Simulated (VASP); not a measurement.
# CsPbBr3 (P4/mbm) in VASP: single point with PBEsol

Aim: the single point of CsPbBr3 with PBEsol.

All numbers are computed with VASP 6.6.1; they aren't measurements. Logs are shortened: lines on timing, memory, paths and dates and some standing lists are left out, and cuts for length are marked.

## Step 1: The cell of the first run

The structure is tetragonal, space group P4/mbm (No. 127). Conventional cell: a = 8.303 Å, b = 8.303 Å, c = 5.871 Å, α = 90.00°, β = 90.00°, γ = 90.00°. Cs (site symmetry mmm) has 12 Br at 3.93 to 4.38 Å and 8 Pb at 5.08 Å within 5.2 Å. Within 3.9 Å of Pb (site symmetry 4/m) lie 6 Br at 2.94 to 2.95 Å. Br (site symmetry m2m) has 2 Pb at 2.95 Å and 2 Cs at 3.93 Å within 4.0 Å. Within 3.9 Å of Br (site symmetry 4/m) lie 2 Pb at 2.94 Å.

## Step 2: Single point, PBEsol (atoms displaced along a vibrational mode)

Contents of INCAR:

```
SYSTEM = CsPbBr3
PREC = Accurate ; ENCUT = 520
EDIFF = 1E-6 ; ISMEAR = 0
SIGMA = 0.02 ; LREAL = .FALSE.
LASPH = .TRUE. ; NELM = 80
ALGO = Normal ; ISIF = 2
LWAVE = .FALSE. ; LCHARG = .TRUE.
GGA = PS ; LVHAR = .TRUE.
NBANDS = 55 ; KPAR = 4
```

Contents of KPOINTS:

```
Automatic mesh
0
G
  8 6 6
  0 0 0
```

Contents of POSCAR:

```
CsPbBr3
1.0
   -5.8712043419      0.0000000000      0.0000000000
    0.0000000000     -5.8712043419     -5.8712043419
    0.0000000000     -5.8712043419      5.8712043419
Cs Pb Br
2 2 6
Direct
    0.0000000000      0.5000000000      0.5000000000
    0.0000000000      0.0000000000      0.0000000000
    0.5000000000      0.0000000000      0.5000000000
    0.5000000000      0.5000000000      0.0000000000
    0.5000000000      0.2772516490      0.2772516490
    0.5000000000      0.7227483510      0.7227483510
    0.5000000000      0.2227483510      0.7772516490
    0.5000000000      0.7772516490      0.2227483510
    0.0000000000      0.0000000000      0.5000000000
    0.0000000000      0.5000000000      0.0000000000
```

Potentials or basis: VASP PAW PBE potentials, release 64 (Cs_sv, Pb_d, Br).

Started as:

```
$ cat potpaw_PBE.64/Cs_sv/POTCAR potpaw_PBE.64/Pb_d/POTCAR potpaw_PBE.64/Br/POTCAR > POTCAR
$ mpirun -np 4 vasp_std > vasp.out
```

OUTCAR:

```text
SYSTEM = CsPbBr3
   PREC = Accurate
   ENCUT = 520
   EDIFF = 1E-6
   ISMEAR = 0
   LREAL = .FALSE.
   LASPH = .TRUE.
   NELM = 80
   ISIF = 2
   GGA = PS

 ion  position               nearest neighbor table
   1  0.000  0.500  0.500-
   2  0.000  0.000  0.000-
   3  0.500  0.000  0.500-   9 2.94   9 2.94   7 2.95   8 2.95   5 2.95   6 2.95
   4  0.500  0.500  0.000-  10 2.94  10 2.94   7 2.95   8 2.95   5 2.95   6 2.95
   5  0.500  0.277  0.277-   3 2.95   4 2.95
   6  0.500  0.723  0.723-   3 2.95   4 2.95
   7  0.500  0.223  0.777-   3 2.95   4 2.95
   8  0.500  0.777  0.223-   3 2.95   4 2.95
   9  0.000  0.000  0.500-   3 2.94   3 2.94
  10  0.000  0.500  0.000-   4 2.94   4 2.94

  LATTYP: Found a simple tetragonal cell.
 ALAT       =     8.3031368078
 C/A-ratio  =     0.7071067812

  Lattice vectors:

 A1 = (   0.0000000000,  -5.8712043419,  -5.8712043419)
 A2 = (   0.0000000000,  -5.8712043419,   5.8712043419)
 A3 = (  -5.8712043419,   0.0000000000,   0.0000000000)

Analysis of symmetry for initial positions (statically):
=====================================================================
 Subroutine PRICEL returns:
 Original cell was already a primitive cell.

 Routine SETGRP: Setting up the symmetry group for a
 simple tetragonal supercell.

 Subroutine GETGRP returns: Found 16 space group operations
 (whereof  8 operations were pure point group operations)
 out of a pool of 16 trial point group operations.

The static configuration has the point symmetry D_2h.
 The point group associated with its full space group is D_4h.

Analysis of symmetry for dynamics (positions and initial velocities):
=====================================================================
 Subroutine PRICEL returns:
 Original cell was already a primitive cell.

 Routine SETGRP: Setting up the symmetry group for a
 simple tetragonal supercell.

 Subroutine GETGRP returns: Found 16 space group operations
 (whereof  8 operations were pure point group operations)
 out of a pool of 16 trial point group operations.

The dynamic configuration has the point symmetry D_2h.
 The point group associated with its full space group is D_4h.

 Subroutine INISYM returns: Found 16 space group operations
 (whereof  8 operations are pure point group operations),
 and found     1 'primitive' translations

----------------------------------------------------------------------------------------

                                     Primitive cell

  volume of cell :     404.7730

  direct lattice vectors                    reciprocal lattice vectors
    -5.871204342  0.000000000  0.000000000    -0.170322806  0.000000000  0.000000000
     0.000000000 -5.871204342 -5.871204342     0.000000000 -0.085161403 -0.085161403
     0.000000000 -5.871204342  5.871204342     0.000000000 -0.085161403  0.085161403

  length of vectors
     5.871204342  8.303136808  8.303136808     0.170322806  0.120436411  0.120436411

  position of ions in fractional coordinates (direct lattice)
     0.000000000  0.500000000  0.500000000
     0.000000000  0.000000000  0.000000000
     0.500000000  0.000000000  0.500000000
     0.500000000  0.500000000  0.000000000
     0.500000000  0.277251649  0.277251649
     0.500000000  0.722748351  0.722748351
     0.500000000  0.222748351  0.777251649
     0.500000000  0.777251649  0.222748351
     0.000000000  0.000000000  0.500000000
     0.000000000  0.500000000  0.000000000

  ion indices of the primitive-cell ions
   primitive index   ion index
                 1           1
                 2           2
                 3           3
                 4           4
                 5           5
                 6           6
                 7           7
                 8           8
                 9           9
                10          10

----------------------------------------------------------------------------------------

 KPOINTS: Automatic mesh

Automatic generation of k-mesh.
 Grid dimensions read from file:
 generate k-points for:    8    6    6

 Generating k-lattice:

  Cartesian coordinates                     Fractional coordinates (reciprocal lattice)
    -0.021290351  0.000000000  0.000000000     0.125000000  0.000000000  0.000000000
     0.000000000 -0.014193567 -0.014193567     0.000000000  0.166666667  0.000000000
     0.000000000 -0.014193567  0.014193567     0.000000000  0.000000000  0.166666667

  Length of vectors
     0.021290351  0.020072735  0.020072735

  Shift w.r.t. Gamma in fractional coordinates (k-lattice)
     0.000000000  0.000000000  0.000000000

 Subroutine IBZKPT returns following result:
 ===========================================

 Found     50 irreducible k-points:

 Following reciprocal coordinates:
            Coordinates               Weight
  0.000000  0.000000  0.000000      1.000000
  0.125000  0.000000  0.000000      2.000000
  0.250000  0.000000  0.000000      2.000000
  0.375000  0.000000  0.000000      2.000000
  0.500000  0.000000  0.000000      1.000000
  0.000000  0.166667  0.000000      4.000000
[... 16 lines left out ...]
  0.250000  0.166667  0.166667      8.000000
  0.375000  0.166667  0.166667      8.000000
 [... further k-points ...]
   k-points           NKPTS =     50   k-points in BZ     NKDIM =     50   number of bands    NBANDS=     55
   number of dos      NEDOS =    301   number of ions     NIONS =     10
   total plane-waves  NPLWV = 196608
   dimension x,y,z NGX =    48 NGY =   64 NGZ =   64
   dimension x,y,z NGXF=    96 NGYF=  128 NGZF=  128
   ions per type =               2   2   6
   NGX,Y,Z   is equivalent  to a cutoff of  13.59, 12.81, 12.81 a.u.
   NGXF,Y,Z  is equivalent  to a cutoff of  27.18, 25.63, 25.63 a.u.
 SYSTEM =  CsPbBr3
   PREC   = accura    normal or accurate (medium, high low for compatibility)
   ISTART =      0    job   : 0-new  1-cont  2-samecut
   ICHARG =      2    charge: 1-file 2-atom 10-const
   ISPIN  =      1    spin polarized calculation?
   LNONCOLLINEAR =      F non collinear calculations
   LSORBIT =      F    spin-orbit coupling
   LASPH  =      T    aspherical Exc in radial PAW
   ENCUT  =  520.0 eV  38.22 Ry    6.18 a.u.  10.92 15.44 15.44*2*pi/ulx,y,z
   NELM   =     80;   NELMIN=  2; NELMDL= -5     # of ELM steps
   EDIFF  = 0.1E-05   stopping-criterion for ELM
   LREAL  =      F    real-space projection
   EDIFFG = 0.1E-04   stopping-criterion for IOM
   NSW    =      0    number of steps for IOM
   IBRION =     -1    ionic relax: 0-MD 1-quasi-New 2-CG
   NFREE  =      0    steps in history (QN), initial steepest desc. (CG)
   ISIF   =      2    stress and relaxation
   ISYM   =      2    0-nonsym 1-usesym 2-fastsym
   POTIM  = 0.5000    time-step for ionic-motion
   TEBEG  =    0.0;   TEEND  =   0.0 temperature during run
   PSTRESS=    0.0 pullay stress
   NELECT =      88.0000    total number of electrons
   NUPDOWN=      -1.0000    fix difference up-down
   EMIN   =  10.00;   EMAX   =-10.00  energy-range for DOS
   EFERMI =   0.00;   METHOD = LEGACY
   ISMEAR =     0;   SIGMA  =   0.02  broadening in eV -4-tet -1-fermi 0-gaus
   EFERMI_NEDOS =   21; number of points for ismear=-14 and -15
   IALGO  =     38    algorithm
   IMIX   =      4    mixing-type and parameters
     AMIX     =   0.40;   BMIX     =  1.00
     AMIX_MAG =   1.60;   BMIX_MAG =  1.00
  volume/ion in A,a.u.               =      40.48       273.15
  Fermi-wavevector in a.u.,A,eV,Ry     =   0.984385  1.860219 13.184246  0.969015
  Thomas-Fermi vector in A             =   2.115614
   LORBIT       =      0    0 simple, 1 ext, 2 COOP (PROOUT), +10 PAW based schemes
   GGA     = PS    functional components
   LHFCALC =     F    Hartree Fock is set to
   AEXX    =    0.0000 exact exchange contribution
   IVDW    =     0    specifies the selected vdW correction
   LEPSILON=     F    determine dielectric tensor
   LRPA    =     F    only Hartree local field effects (RPA)
 non-spin polarized calculation
 Gauss-broadening in eV      SIGMA  =   0.02
  energy-cutoff  :      520.00
  volume of cell :      404.77
 maximum number of plane-waves:     10954
 NGX is ok and might be reduce to    48
   NGX = 21   NGY = 31   NGZ = 31

 number of electron      87.9999984 magnetization

 Free energy of the ion-electron system (eV)
  ---------------------------------------------------
  ext. energy  EPLUGINS =         0.00000000
  ---------------------------------------------------
  free energy    TOTEN  =       -33.67058196 eV

  energy without entropy =      -33.67058196  energy(sigma->0) =      -33.67058196

 E-fermi :   1.2630     XC(G=0):  -7.8169

 val. band max:        1.0933206818   @ k =   0.5000   0.0000   0.0000
 cond. band min:       2.6198290194   @ k =   0.5000   0.0000   0.0000
 fundamental gap:      1.5265083376
 Fermi energy:         1.2629995466

 k-point     1 :       0.0000    0.0000    0.0000
  band No.  band energies     occupation
      1     -20.2055      2.00000
      2     -20.2034      2.00000
      3     -15.6611      2.00000
      4     -15.6524      2.00000
      5     -15.6328      2.00000
      6     -15.5539      2.00000
[... 47 lines left out ...]
     54       6.3136      0.00000
     55       6.6671      0.00000

 k-point     2 :       0.1250    0.0000    0.0000
  band No.  band energies     occupation
      1     -20.2053      2.00000
      2     -20.2033      2.00000
      3     -15.6524      2.00000
      4     -15.6515      2.00000
      5     -15.6221      2.00000
      6     -15.5539      2.00000
[... 47 lines left out ...]
     54       6.4763      0.00000
     55       6.5531      0.00000

 k-point     3 :       0.2500    0.0000    0.0000
  band No.  band energies     occupation
      1     -20.2048      2.00000
      2     -20.2029      2.00000
      3     -15.6524      2.00000
      4     -15.6278      2.00000
      5     -15.5956      2.00000
      6     -15.5539      2.00000
[... 1152 lines left out ...]
 k-point    23 :       0.2500    0.1667    0.1667
  band No.  band energies     occupation
      1     -20.2046      2.00000
      2     -20.2032      2.00000
      3     -15.6435      2.00000
      4     -15.6213      2.00000
      5     -15.6010      2.00000
      6     -15.5657      2.00000
[... 47 lines left out ...]
     54       6.1603      0.00000
     55       6.3493      0.00000

 k-point    24 :       0.3750    0.1667    0.1667
  band No.  band energies     occupation
      1     -20.2041      2.00000
      2     -20.2028      2.00000
      3     -15.6422      2.00000
      4     -15.5980      2.00000
      5     -15.5779      2.00000
      6     -15.5619      2.00000
[... 47 lines left out ...]
     54       6.3794      0.00000
     55       6.4139      0.00000

 [... further k-points ...]

------------------------ aborting loop because EDIFF is reached ----------------------------------------

  FORCE on cell =-STRESS in cart. coord.  units (eV):
  Direction    XX          YY          ZZ          XY          YZ          ZX
  --------------------------------------------------------------------------------------
  -------------------------------------------------------------------------------------
  Total        0.0803623     -0.5448981     -0.5448981      0.0000000      0.0000000      0.0000000
  in kB        0.3180912     -2.1568220     -2.1568220      0.0000000      0.0000000      0.0000000
  external PRESSURE =      -1.3318510 kB  Pullay stress =       0.0000000 kB

 VOLUME and BASIS-vectors are now :
 -----------------------------------------------------------------------------
  energy-cutoff  :      520.00
  volume of cell :      404.77
      direct lattice vectors                 reciprocal lattice vectors
    -5.871204342  0.000000000  0.000000000    -0.170322806  0.000000000  0.000000000
     0.000000000 -5.871204342 -5.871204342     0.000000000 -0.085161403 -0.085161403
     0.000000000 -5.871204342  5.871204342     0.000000000 -0.085161403  0.085161403

 POSITION                                       TOTAL-FORCE (eV/Angst)
 -----------------------------------------------------------------------------------
      0.00000     -5.87120      0.00000         0.000000      0.000000     -0.000000
      0.00000      0.00000      0.00000         0.000000      0.000000     -0.000000
     -2.93560     -2.93560      2.93560         0.000000      0.000000     -0.000000
     -2.93560     -2.93560     -2.93560         0.000000      0.000000     -0.000000
     -2.93560     -3.25560      0.00000         0.000000     -0.063415     -0.000000
     -2.93560     -8.48681      0.00000         0.000000      0.063415     -0.000000
     -2.93560     -5.87120      3.25560         0.000000      0.000000      0.063415
     -2.93560     -5.87120     -3.25560         0.000000      0.000000     -0.063415
      0.00000     -2.93560      2.93560         0.000000     -0.000000     -0.000000
      0.00000     -2.93560     -2.93560         0.000000      0.000000     -0.000000
 -----------------------------------------------------------------------------------
    total drift:                               -0.000000      0.000000     -0.000000

  FREE ENERGIE OF THE ION-ELECTRON SYSTEM (eV)
  ---------------------------------------------------
  free  energy   TOTEN  =       -33.6705819594 eV

  energy  without entropy=      -33.6705819594  energy(sigma->0) =      -33.67058196
```

Wall time 6.1 min (4 MPI ranks of Intel Xeon Platinum 8375C at 2.90GHz (Ice Lake), shared host); peak memory 1.1 GiB.

What came out:

```yaml
Free_energy: -33.6706 eV
Pressure: -0.1 GPa
Largest_force: 0.063 eV/Å
Band_gap_on_the_k_mesh: 1.53 eV
```

Forces on the atoms (eV/Å):
```
Cs   0.000  0.000  0.000
Cs   0.000  0.000  0.000
Pb   0.000  0.000  0.000
Pb   0.000  0.000  0.000
Br   0.000 -0.063  0.000
Br   0.000  0.063  0.000
Br   0.000  0.000  0.063
Br   0.000  0.000 -0.063
Br   0.000  0.000  0.000
Br   0.000  0.000  0.000
```

Caveat: the cell differs from its parent crystal (atoms displaced along a vibrational mode); the PAW data sets were made with another functional, which shifts forces and pressure a little; spin-orbit coupling is left out, which moves the levels of the heavy elements.
